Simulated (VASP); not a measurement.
A neutral Li vacancy in Li (bcc) against the size of the supercell and its k-mesh, ions relaxed at a fixed lattice constant. The reservoir is the same cell's perfect crystal. The 1×1×1 rows are far from converged in k-points, and their scatter is an artefact of the mesh. Level of theory: PBE GGA, VASP's PBE PAW potentials (set 64) (plane waves; VASP).

Cells with an even electron count and no magnetic element ran without spin.

```json
[
 {"perfect cell and k-mesh": "8 atoms, 1×1×1", "host energy (eV/atom)": "-1.2312", "formation energy (eV)": "-0.33"},
 {"perfect cell and k-mesh": "8 atoms, 5×5×5", "host energy (eV/atom)": "-1.8910", "formation energy (eV)": "0.54"},
 {"perfect cell and k-mesh": "16 atoms, 1×1×1", "host energy (eV/atom)": "-1.7940", "formation energy (eV)": "0.25"},
 {"perfect cell and k-mesh": "16 atoms, 4×4×4", "host energy (eV/atom)": "-1.9013", "formation energy (eV)": "0.53"},
 {"perfect cell and k-mesh": "27 atoms, 1×1×1", "host energy (eV/atom)": "-2.0633", "formation energy (eV)": "-0.25"},
 {"perfect cell and k-mesh": "27 atoms, 4×4×4", "host energy (eV/atom)": "-1.8941", "formation energy (eV)": "0.54"},
 {"perfect cell and k-mesh": "54 atoms, 1×1×1", "host energy (eV/atom)": "-1.9780", "formation energy (eV)": "0.85"},
 {"perfect cell and k-mesh": "54 atoms, 3×3×3", "host energy (eV/atom)": "-1.8983", "formation energy (eV)": "0.56"},
 {"perfect cell and k-mesh": "64 atoms, 1×1×1", "host energy (eV/atom)": "-1.7528", "formation energy (eV)": "-0.45"},
 {"perfect cell and k-mesh": "64 atoms, 3×3×3", "host energy (eV/atom)": "-1.8942", "formation energy (eV)": "0.52"},
 {"perfect cell and k-mesh": "125 atoms, 1×1×1", "host energy (eV/atom)": "-1.8947", "formation energy (eV)": "0.08"},
 {"perfect cell and k-mesh": "125 atoms, 2×2×2", "host energy (eV/atom)": "-1.8910", "formation energy (eV)": "0.50"},
 {"perfect cell and k-mesh": "128 atoms, 1×1×1", "host energy (eV/atom)": "-1.8651", "formation energy (eV)": "0.45"},
 {"perfect cell and k-mesh": "128 atoms, 2×2×2", "host energy (eV/atom)": "-1.9013", "formation energy (eV)": "?"}
]
```

Problem. Complete the blank.

Solution. 
- 128 atoms, 2×2×2, formation energy (eV): 0.53

Runs of the series that failed, ran out of time, didn't relax or are held back are left out.

The cell is a supercell, built from Li (bcc).
